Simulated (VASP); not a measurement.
Method: LDA (Ceperley-Alder, Perdew-Zunger), VASP's LDA PAW potentials (set 64) (plane waves; VASP).

VASP input:

File KPOINTS:
```
k-points along high-symmetry lines
15
Line-mode
Reciprocal
  0.000000   0.000000   0.000000 ! GAMMA
 -0.500000  -0.500000   0.000000 ! X

 -0.500000  -0.500000   0.000000 ! X
 -0.375000  -0.375000   0.250000 ! U

 -0.375000  -0.000000   0.375000 ! K
  0.000000   0.000000   0.000000 ! GAMMA

  0.000000   0.000000   0.000000 ! GAMMA
  0.000000   0.000000   0.500000 ! L

  0.000000   0.000000   0.500000 ! L
 -0.500000  -0.250000   0.250000 ! W

 -0.500000  -0.250000   0.250000 ! W
 -0.500000  -0.500000   0.000000 ! X
```

**INCAR**
```
ICHARG=11   ! fixed density
ALGO=Normal   ! blocked Davidson
NELM=100
ISMEAR=0   ! Gaussian
PREC=Accurate
ENCUT=400
SIGMA=0.05   ! width (eV)
LASPH=.TRUE.
LMAXMIX=4
LCHARG=.FALSE.
LWAVE=.FALSE.
LREAL=.FALSE.
LORBIT=11
SYSTEM=InSb
EDIFF=1E-7
```

File POSCAR:
```
InSb
1.0
  0.0000000000   3.2258089359   3.2258089359
  3.2258089359   0.0000000000   3.2258089359
  3.2258089359   3.2258089359   0.0000000000
In Sb
1 1
Cartesian
  6.4516178718   6.4516178718   6.4516178718
  1.6129044679   1.6129044679   1.6129044679
```

POTCAR, in this order: In_d Sb (LDA.64 set). Program: vasp_std. Read from the step before: CHGCAR.

The resulting files:

**OSZICAR**
```
       N       E                     dE             d eps       ncg     rms          rms(c)
DAV:   1     0.103709840757E+03    0.10371E+03   -0.70332E+03  2340   0.115E+03
DAV:   2     0.830338120491E-01   -0.10363E+03   -0.10118E+03  2540   0.283E+02
DAV:   3    -0.670154623269E+01   -0.67846E+01   -0.66922E+01  3000   0.826E+01
DAV:   4    -0.688710465172E+01   -0.18556E+00   -0.18477E+00  2926   0.164E+01
DAV:   5    -0.689488286309E+01   -0.77782E-02   -0.77777E-02  3366   0.258E+00
DAV:   6    -0.689504587392E+01   -0.16301E-03   -0.16301E-03  3009   0.364E-01
DAV:   7    -0.689505154501E+01   -0.56711E-05   -0.56712E-05  3400   0.622E-02
DAV:   8    -0.689505162628E+01   -0.81267E-07   -0.81547E-07  2849   0.808E-03
   1 F= -.68950516E+01 E0= -.68935378E+01  d E =-.302757E-02
```

File OUTCAR:
```
 val. band max:        5.0257886595   @ k =   0.0000   0.0000   0.0000

 cond. band min:       5.3178185690   @ k =   0.0000   0.0000   0.0357



 k-point     1 :       0.0000    0.0000    0.0000
  band No.  band energies     occupation
      1      -9.5599      2.00000
      2      -9.5599      2.00000
      3      -9.5599      2.00000
      4      -9.4689      2.00000
      5      -9.4689      2.00000
      6      -5.8285      2.00000
      7       4.7325      2.00000
      8       5.0258      1.44281
      9       5.0258      1.44281
     10       5.0258      1.44281
     11       7.9339      0.00000
     12       7.9339      0.00000
     13       7.9339      0.00000

 k-point     2 :      -0.0357   -0.0357    0.0000
  band No.  band energies     occupation
      1      -9.5611      2.00000
      2      -9.5593      2.00000
      3      -9.5593      2.00000
      4      -9.4691      2.00000
      5      -9.4688      2.00000
      6      -5.8126      2.00000
      7       4.3297      2.00000
      8       4.9651      1.97875
      9       4.9651      1.97875
     10       5.4227      0.00000
     11       7.8690      0.00000
     12       8.0135      0.00000
     13       8.0135      0.00000

 k-point     3 :      -0.0714   -0.0714    0.0000
  band No.  band energies     occupation
      1      -9.5648      2.00000
      2      -9.5576      2.00000
      3      -9.5576      2.00000
      4      -9.4697      2.00000
      5      -9.4685      2.00000
      6      -5.7649      2.00000
      7       3.8104      2.00000
      8       4.8016      2.00000
      9       4.8016      2.00000
     10       5.9194      0.00000
     11       7.7034      0.00000
     12       8.2336      0.00000
     13       8.2336      0.00000

 k-point     4 :      -0.1071   -0.1071    0.0000
  band No.  band energies     occupation
      1      -9.5705      2.00000
      2      -9.5548      2.00000
      3      -9.5548      2.00000
      4      -9.4707      2.00000
...
```

The density is held fixed in this step, so its total energy and stress have no physical meaning. Unless said otherwise, spin-orbit coupling is left out, though it shifts the bands of the heavy elements here.

The compound is InSb in the zinc blende structure. It was relaxed first. The band edges printed at the top of OUTCAR don't give a gap: 18 electrons fill nine bands, and at Γ bands 8 to 10 are degenerate and partly filled, so the gap is zero at this level. The printed conduction band minimum only skips the touching point, as smearing leaves band 10 more than half full there. Measured InSb is a semiconductor with a small gap, which LDA misses.
